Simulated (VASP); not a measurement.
# Adsorption sites of S on Pd(111), part 2 of 8

Which site of Pd(111) does S prefer, and what does it do to the work function?

VASP 6.6.1, plane waves and PAW; the level of theory is named at each step.

So far. Step 3 (The bulk reference, job self-consistent run, k-mesh …): The run ends at a pressure of -0.55 GPa.

**4. Relaxing the slab**

Level of this step: PBEsol; plane waves and PAW (Pd) (VASP).

System of this step: Pd(111). The cell holds 12 atoms: 12 Pd. Cell: a = 5.475 Å, b = 5.475 Å, c = 19.471 Å, α = 90.0°, β = 90.0°, γ = 60.0°. It derives from Pd. 3 layers of fcc Pd, cut at this functional's lattice. Vacuum lies along c.

The free atoms relax, while those held by selective dynamics keep their cut positions.

The input, INCAR:

```
SYSTEM = Pd
PREC = Normal
ENCUT = 320
EDIFF = 1E-05
NELM = 120
ISMEAR = 1
SIGMA = 0.15
LREAL = .FALSE.
ALGO = Fast
GGA = PS
NBANDS = 74
LASPH = .TRUE.
LORBIT = 11
LWAVE = .FALSE.
LCHARG = .FALSE.
KPAR = 4
IBRION = 2
NSW = 40
ISIF = 2
EDIFFG = -0.03
POTIM = 0.4
MAXMIX = 40
IDIPOL = 3
LDIPOL = .TRUE.
DIPOL = 0.5 0.5 0.5
```

The input, POSCAR:

```
Pd
1.0
    5.4754143377      0.0000000000      0.0000000000
    2.7377071689      4.7418479127      0.0000000000
    0.0000000000      0.0000000000     19.4706570859
Pd
12
Selective dynamics
Direct
    0.1666666700      0.1666666700      0.3851950100  F F F
    0.6666666700      0.1666666700      0.3851950100  F F F
    0.1666666700      0.6666666700      0.3851950100  F F F
    0.6666666700      0.6666666700      0.3851950100  F F F
    0.8333333300      0.3333333300      0.5000000000  T T T
    0.3333333300      0.3333333300      0.5000000000  T T T
    0.8333333300      0.8333333300      0.5000000000  T T T
    0.3333333300      0.8333333300      0.5000000000  T T T
    0.0000000000      0.0000000000      0.6148049900  T T T
    0.5000000000      0.0000000000      0.6148049900  T T T
    0.0000000000      0.5000000000      0.6148049900  T T T
    0.5000000000      0.5000000000      0.6148049900  T T T
```

The input, KPOINTS:

```
Automatic mesh
0
Gamma
6 6 1
0 0 0
```

PAW data sets: Pd (PBE family, release 64).

The run is started by

```sh
$ mpirun -np 4 vasp_std
```

The log of the run:

```text
[banner, memory and clock lines left out]
running    4 mpi-ranks, on    1 nodes
 distrk:  each k-point on    1 cores,    4 groups
 distr:  one band on    1 cores,    1 groups

 POSCAR found type information on POSCAR Pd
 POSCAR found :  1 types and      12 ions
 [... a notice as in an earlier step ...]

 LDA part: xc-table for (Slater+PW92), standard interpolation
 POSCAR, INCAR and KPOINTS ok, starting setup
 FFT: planning ... GRIDC
 FFT: planning ... GRID_SOFT
 FFT: planning ... GRID
 WAVECAR not read
 entering main loop
       N       E                     dE             d eps       ncg     rms          rms(c)
DAV:   1     0.621046461222E+03    0.62105E+03   -0.42292E+04  1044   0.950E+02
DAV:   2    -0.336919003228E+02   -0.65474E+03   -0.61441E+03  1224   0.249E+02
DAV:   3    -0.689472048706E+02   -0.35255E+02   -0.32557E+02  1156   0.548E+01
DAV:   4    -0.699448042211E+02   -0.99760E+00   -0.98549E+00  1228   0.965E+00
DAV:   5    -0.699739186778E+02   -0.29114E-01   -0.29095E-01  1198   0.165E+00    0.252E+01
RMM:   6    -0.662873216038E+02    0.36866E+01   -0.11256E+01  1040   0.138E+01    0.117E+01
RMM:   7    -0.660894669377E+02    0.19785E+00   -0.18445E+00  1040   0.365E+00    0.418E+00
RMM:   8    -0.666017122300E+02   -0.51225E+00   -0.68944E-01  1040   0.267E+00    0.734E+00
RMM:   9    -0.660537689485E+02    0.54794E+00   -0.28998E-01  1038   0.211E+00    0.168E+00
RMM:  10    -0.662281311494E+02   -0.17436E+00   -0.90936E-02  1039   0.940E-01    0.454E+00
RMM:  11    -0.660285621113E+02    0.19957E+00   -0.51416E-02  1041   0.798E-01    0.523E-01
RMM:  12    -0.660334504463E+02   -0.48883E-02   -0.61176E-03  1042   0.276E-01    0.140E-01
RMM:  13    -0.660340208726E+02   -0.57043E-03   -0.28646E-03  1048   0.169E-01    0.722E-02
RMM:  14    -0.660343298612E+02   -0.30899E-03   -0.99640E-04  1088   0.927E-02    0.710E-02
RMM:  15    -0.660344867812E+02   -0.15692E-03   -0.55987E-04  1056   0.689E-02    0.490E-02
RMM:  16    -0.660345182525E+02   -0.31471E-04   -0.17872E-04   920   0.317E-02    0.203E-02
RMM:  17    -0.660348516449E+02   -0.33339E-03   -0.94188E-05   905   0.259E-02    0.111E-02
RMM:  18    -0.660350640573E+02   -0.21241E-03   -0.66841E-05   718   0.176E-02    0.661E-03
RMM:  19    -0.660352118428E+02   -0.14779E-03   -0.28567E-05   660   0.109E-02    0.114E-02
RMM:  20    -0.660353732077E+02   -0.16136E-03   -0.70868E-06   593   0.771E-03    0.382E-03
RMM:  21    -0.660354810777E+02   -0.10787E-03   -0.61063E-06   561   0.549E-03    0.345E-03
RMM:  22    -0.660355361951E+02   -0.55117E-04   -0.49035E-06   410   0.419E-03    0.233E-03
RMM:  23    -0.660355455045E+02   -0.93094E-05   -0.13020E-06   223   0.269E-03
   1 F= -.66035546E+02 E0= -.66022955E+02  d E =-.660355E+02
 curvature:   0.00 expect dE= 0.000E+00 dE for cont linesearch  0.000E+00
 trial: gam= 0.00000 g(F)=  0.213E-04 g(S)=  0.000E+00 ort = 0.000E+00 (trialstep = 0.100E+01)
 search vector abs. value=  0.213E-04
 reached required accuracy - stopping structural energy minimisation
```

It took 28 s on 4 MPI ranks of AMD EPYC 9R45, shared host; peak memory 0.97 GiB; 1.7 min of CPU time.

From OUTCAR (step 4):

```text
  LATTYP: Found a hexagonal cell.
 ALAT       =     5.4754143377
 C/A-ratio  =     3.5560152867

 Subroutine GETGRP returns: Found 12 space group operations
 (whereof  6 operations were pure point group operations)

The static configuration has the point symmetry C_3v.
 The point group associated with its full space group is D_3d.

 Found      7 irreducible k-points:

   k-points           NKPTS =      7   k-points in BZ     NKDIM =      7   number of bands    NBANDS=     74

   dimension x,y,z NGX =    24 NGY =   24 NGZ =   90
   dimension x,y,z NGXF=    48 NGYF=   48 NGZF=  180

   ENCUT  =  320.0 eV  23.52 Ry    4.85 a.u.   7.99  7.99 28.40*2*pi/ulx,y,z

   NELECT =     120.0000    total number of electrons

 dipolmoment           0.000000      0.000000     -0.000004 electrons x Angstroem

 E-fermi :  -0.1607

 k-point     1 :       0.0000    0.0000    0.0000
  band No.  band energies     occupation
    ...
     50      -0.2468      1.81599
     51      -0.2468      1.81599
     52      -0.2039      1.46550
     53      -0.2039      1.46539
     54      -0.1254      0.61308
     55      -0.0598      0.10000
     56      -0.0598      0.09995
     57      -0.0598      0.09995
     58       0.1748     -0.00692
     59       0.1748     -0.00691
    ...

 k-point     2 :       0.1667    0.0000    0.0000
  band No.  band energies     occupation
    ...
     54      -0.2938      2.01820
     55      -0.2125      1.54695
     56      -0.1983      1.40915
     57      -0.1629      1.02489
     58      -0.1629      1.02482
     59      -0.0201     -0.03484
     60       0.0271     -0.07069
     61       0.0271     -0.07069
     62       0.0277     -0.07062
     63       0.4431     -0.00000
    ...

  Total      -10.6034766    -10.6034766     -0.6873959     -0.0000000     -0.0000000      0.0000000
  in kB      -33.6057544    -33.6057544     -2.1785741     -0.0000000     -0.0000000      0.0000000
  external PRESSURE =     -23.1300276 kB  Pullay stress =       0.0000000 kB

  energy-cutoff  :      320.00
  volume of cell :      505.53
      direct lattice vectors                 reciprocal lattice vectors
     5.475414338  0.000000000  0.000000000     0.182634580 -0.105444124  0.000000000
     2.737707169  4.741847913  0.000000000     0.000000000  0.210888248  0.000000000
     0.000000000  0.000000000 19.470657086     0.000000000  0.000000000  0.051359335

 POSITION                                       TOTAL-FORCE (eV/Angst)
 -----------------------------------------------------------------------------------
      1.36885      0.79031      7.50000         0.000000      0.000000     -0.011719
      4.10656      0.79031      7.50000        -0.000000      0.000000     -0.011719
      2.73771      3.16123      7.50000        -0.000000      0.000000     -0.011719
      5.47541      3.16123      7.50000        -0.000000     -0.000000     -0.011719
      5.47541      1.58062      9.73533         0.000000     -0.000000     -0.000036
      2.73771      1.58062      9.73533         0.000000     -0.000000     -0.000036
      6.84427      3.95154      9.73533         0.000000     -0.000000     -0.000036
      4.10656      3.95154      9.73533         0.000000     -0.000000     -0.000036
      0.00000      0.00000     11.97066        -0.000000     -0.000000      0.011755
      2.73771      0.00000     11.97066        -0.000000     -0.000000      0.011755
      1.36885      2.37092     11.97066         0.000000     -0.000000      0.011755
      4.10656      2.37092     11.97066         0.000000     -0.000000      0.011755
 -----------------------------------------------------------------------------------
    total drift:                               -0.000001     -0.000001      0.000042

  FREE ENERGIE OF THE ION-ELECTRON SYSTEM (eV)
  ---------------------------------------------------
  free  energy   TOTEN  =       -66.0355455045 eV

  energy  without entropy=      -65.9977726921  energy(sigma->0) =      -66.02295457

 vacuum level on the upper side and lower side of the slab         4.843         4.843

 total charge
# of ion       s       p       d       tot
------------------------------------------
    1        0.471   0.370   8.473   9.313
    2        0.471   0.370   8.473   9.313
    3        0.471   0.370   8.473   9.313
    4        0.471   0.370   8.473   9.313
    5        0.480   0.499   8.439   9.418
    6        0.480   0.499   8.439   9.418
    7        0.480   0.499   8.439   9.418
    8        0.480   0.499   8.439   9.418
    9        0.471   0.370   8.473   9.313
   10        0.471   0.370   8.473   9.313
   11        0.471   0.370   8.473   9.313
   12        0.471   0.370   8.473   9.313
--------------------------------------------------
tot          5.685   4.953 101.537 112.175

[... 1 part as in an earlier step ...]

[... 7 further parts left out ...]
```

The run keeps the 6 symmetry operations of its start, so it cannot find a distortion of lower symmetry.

Hardly anything moved in the relaxation; the energy changed by under 0.2 meV an atom.

This step gave:

- electronic cycles: 23
- electrons: 120
- free energy (TOTEN): -66.0355 eV
- energy at zero smearing: -66.0230 eV
- Fermi energy: -0.1607 eV
- dipole moment: 0, 0, -4.00e-6 e·Å

The start already met the threshold, so nothing moved, which says little where the restoring forces are soft.

**5. Potential and states of the slab**

A static run writes the electrostatic potential without exchange and correlation (LVHAR), which is flat in the vacuum and gives the level to count from. The dipole correction cancels the field that unlike faces would set up across the vacuum.

The input, INCAR:

```
SYSTEM = Pd
PREC = Normal
ENCUT = 320
EDIFF = 1E-06
NELM = 120
ISMEAR = 1
SIGMA = 0.15
LREAL = .FALSE.
ALGO = Fast
GGA = PS
NBANDS = 74
LASPH = .TRUE.
LORBIT = 11
LWAVE = .FALSE.
LCHARG = .FALSE.
KPAR = 4
IDIPOL = 3
LDIPOL = .TRUE.
DIPOL = 0.5 0.5 0.5
LVHAR = .TRUE.
LVACPOTAV = .TRUE.
NEDOS = 1500
```

POSCAR is that of step 4.

KPOINTS is that of step 4.

The run is started by

```sh
$ mpirun -np 4 vasp_std
```

The log of the run:

```text
[... set-up lines as in an earlier step ...]
 entering main loop
       N       E                     dE             d eps       ncg     rms          rms(c)
[... 5 cycles as in an earlier step ...]
RMM:   6    -0.662873216038E+02    0.36866E+01   -0.11256E+01  1046   0.138E+01    0.117E+01
RMM:   7    -0.660894668206E+02    0.19785E+00   -0.18445E+00  1051   0.365E+00    0.418E+00
RMM:   8    -0.666016900684E+02   -0.51222E+00   -0.69026E-01  1061   0.268E+00    0.733E+00
RMM:   9    -0.660537723305E+02    0.54792E+00   -0.29009E-01  1077   0.211E+00    0.168E+00
RMM:  10    -0.662281311817E+02   -0.17436E+00   -0.91046E-02  1102   0.941E-01    0.454E+00
RMM:  11    -0.660285621395E+02    0.19957E+00   -0.51557E-02  1126   0.798E-01    0.523E-01
RMM:  12    -0.660334491536E+02   -0.48870E-02   -0.61413E-03  1092   0.276E-01    0.140E-01
RMM:  13    -0.660340214388E+02   -0.57229E-03   -0.28677E-03  1118   0.169E-01    0.727E-02
RMM:  14    -0.660343299405E+02   -0.30850E-03   -0.99954E-04  1172   0.928E-02    0.711E-02
RMM:  15    -0.660344881911E+02   -0.15825E-03   -0.55307E-04  1160   0.684E-02    0.487E-02
RMM:  16    -0.660345182049E+02   -0.30014E-04   -0.17943E-04  1132   0.319E-02    0.204E-02
RMM:  17    -0.660348519994E+02   -0.33379E-03   -0.94767E-05  1122   0.258E-02    0.111E-02
RMM:  18    -0.660350638033E+02   -0.21180E-03   -0.66166E-05  1138   0.172E-02    0.666E-03
RMM:  19    -0.660352163483E+02   -0.15254E-03   -0.27742E-05   995   0.105E-02    0.113E-02
RMM:  20    -0.660353749909E+02   -0.15864E-03   -0.65465E-06   860   0.704E-03    0.365E-03
RMM:  21    -0.660354828177E+02   -0.10783E-03   -0.61069E-06   805   0.529E-03    0.330E-03
RMM:  22    -0.660355391100E+02   -0.56292E-04   -0.48397E-06   770   0.395E-03    0.219E-03
RMM:  23    -0.660355456161E+02   -0.65061E-05   -0.55362E-07   467   0.153E-03    0.191E-03
RMM:  24    -0.660355467093E+02   -0.10931E-05   -0.17482E-07   312   0.107E-03    0.189E-03
RMM:  25    -0.660355470948E+02   -0.38555E-06   -0.70219E-08   219   0.893E-04
 -----------------------------------------------------------------------------
|                                                                             |
|           W    W    AA    RRRRR   N    N  II  N    N   GGGG   !!!           |
|           W    W   A  A   R    R  NN   N  II  NN   N  G    G  !!!           |
|           W    W  A    A  R    R  N N  N  II  N N  N  G       !!!           |
|           W WW W  AAAAAA  RRRRR   N  N N  II  N  N N  G  GGG   !            |
|           WW  WW  A    A  R   R   N   NN  II  N   NN  G    G                |
|           W    W  A    A  R    R  N    N  II  N    N   GGGG   !!!           |
|                                                                             |
|     Did not find any points to average over, which means that no vacuum     |
|     field-free region was found. Please increase the size of  your cell     |
|     in the dimension of the dipole correction to obtain accurate            |
|     workfunction values.                                                    |
|                                                                             |
 -----------------------------------------------------------------------------

   1 F= -.66035547E+02 E0= -.66022957E+02  d E =-.377705E-01
```

Elapsed: 31 s, on 4 MPI ranks; peak memory 0.97 GiB.

From OUTCAR (step 5):

```text
   NELECT =     120.0000    total number of electrons

 dipolmoment           0.000000      0.000000     -0.000005 electrons x Angstroem

 E-fermi :  -0.1608

 k-point     1 :       0.0000    0.0000    0.0000
  band No.  band energies     occupation
    ...
     50      -0.2469      1.81602
     51      -0.2469      1.81602
     52      -0.2040      1.46553
     53      -0.2040      1.46542
     54      -0.1254      0.61310
     55      -0.0599      0.09997
     56      -0.0599      0.09993
     57      -0.0599      0.09993
     58       0.1747     -0.00692
     59       0.1747     -0.00691
    ...

  Total      -10.6027799    -10.6027799     -0.6881488     -0.0000000      0.0000000      0.0000000
  in kB      -33.6035461    -33.6035461     -2.1809600     -0.0000000      0.0000000      0.0000000
  external PRESSURE =     -23.1293507 kB  Pullay stress =       0.0000000 kB

 POSITION                                       TOTAL-FORCE (eV/Angst)
 -----------------------------------------------------------------------------------
      1.36885      0.79031      7.50000         0.000000      0.000000     -0.012117
      4.10656      0.79031      7.50000        -0.000000     -0.000000     -0.012117
      2.73771      3.16123      7.50000        -0.000000      0.000000     -0.012117
      5.47541      3.16123      7.50000        -0.000000      0.000000     -0.012117
      5.47541      1.58062      9.73533         0.000000     -0.000000      0.000000
      2.73771      1.58062      9.73533         0.000000     -0.000000      0.000000
      6.84427      3.95154      9.73533         0.000000     -0.000000      0.000000
      4.10656      3.95154      9.73533         0.000000     -0.000000      0.000000
      0.00000      0.00000     11.97066         0.000000      0.000000      0.012117
      2.73771      0.00000     11.97066        -0.000000     -0.000000      0.012117
      1.36885      2.37092     11.97066        -0.000000      0.000000      0.012117
      4.10656      2.37092     11.97066        -0.000000     -0.000000      0.012117
 -----------------------------------------------------------------------------------
    total drift:                               -0.000001     -0.000001     -0.000021

  FREE ENERGIE OF THE ION-ELECTRON SYSTEM (eV)
  ---------------------------------------------------
  free  energy   TOTEN  =       -66.0355470948 eV

  energy  without entropy=      -65.9977766296  energy(sigma->0) =      -66.02295694

 vacuum level on the upper side and lower side of the slab         5.273         5.273

[... 10 parts as in an earlier step ...]

[... 7 further parts left out ...]
```

Numbers from this step:

- electronic cycles: 25
- Fermi energy: -0.1608 eV
- dipole moment: 0, 0, -5.00e-6 e·Å
- vacuum levels: 5.273, 5.273 eV
- work functions of the upper and lower face: 5.434, 5.434 eV

Zero at the Fermi level. Planar average of the electrostatic potential against height:

```tsv
height (Å)	planar average of the electrostatic potential (eV)
0.0	5.44
0.5	5.44
1.0	5.44
1.5	5.44
2.0	5.44
2.5	5.44
3.0	5.44
3.5	5.44
4.0	5.43
4.5	5.42
5.0	5.38
5.5	5.21
6.0	4.52
6.5	1.70
7.0	-11.6
7.5	-20.2
8.0	-11.6
8.5	0.636
9.0	-4.69
9.5	-18.4
10.0	-17.8
10.5	-3.87
11.0	0.326
11.5	-12.5
12.0	-20.3
12.5	-10.7
13.0	2.06
13.5	4.59
14.0	5.23
14.5	5.38
15.0	5.42
15.5	5.43
16.0	5.44
16.5	5.44
17.0	5.44
17.5	5.44
18.0	5.44
18.5	5.44
19.0	5.44
```

Density of states in the PAW spheres, an atom over height of the layer and energy from the Fermi level.

Values in states/eV, 22 rows by 3 columns, each cell a mean:
```
0.48 0.34 0.48
2.46 2.81 2.46
2.17 2.03 2.17
1.45 1.50 1.45
3.14 1.62 3.14
1.74 0.99 1.74
2.11 1.28 2.11
2.64 2.24 2.64
1.89 2.26 1.89
1.72 1.80 1.72
1.04 1.01 1.04
1.08 1.58 1.08
1.72 2.82 1.72
1.00 2.08 1.00
0.31 0.81 0.31
0.04 0.09 0.04
0.06 0.16 0.06
0.04 0.09 0.04
0.01 0.02 0.01
0.00 0.00 0.00
0.00 0.00 0.00
0.00 0.00 0.00
```
Columns: height of the layer (Å) from 7.5 to 12; rows upwards: energy from the Fermi level (eV) from -7.9 to 0.5.

The map of layer states is cut here 0.5 eV above the Fermi level, so it leaves out the states above that.

The vacuum level lies 5.43 eV above the Fermi level at the upper face; both faces agree, as the slab has next to no dipole.

The program found no field-free point at its default tolerance, but its printed level agrees with the flat part of the planar average.

On this mesh the fine structure of the density of states is sampling noise, and high empty states may be cut by the number of bands.

[end of part 2 of 8]

[Lines on the potential files, build, host, timing and source positions are cut from VASP's logs without a mark.]

[Logs are printed without paths, hosts, clocks, repeated set-up lines and the standing remarks that a program may print on its own settings, such as how far it seeks lower states.]

[Hosts, paths, dates, database ids (printed as entryN), source tags and the programs' standing remarks are cut or masked in the printed files.]

[Runs that stopped without an error message from VASP are left out.]

[In band tables of VASP the shares of atoms and orbitals are scaled to a sum of 1 inside the atoms' spheres.]
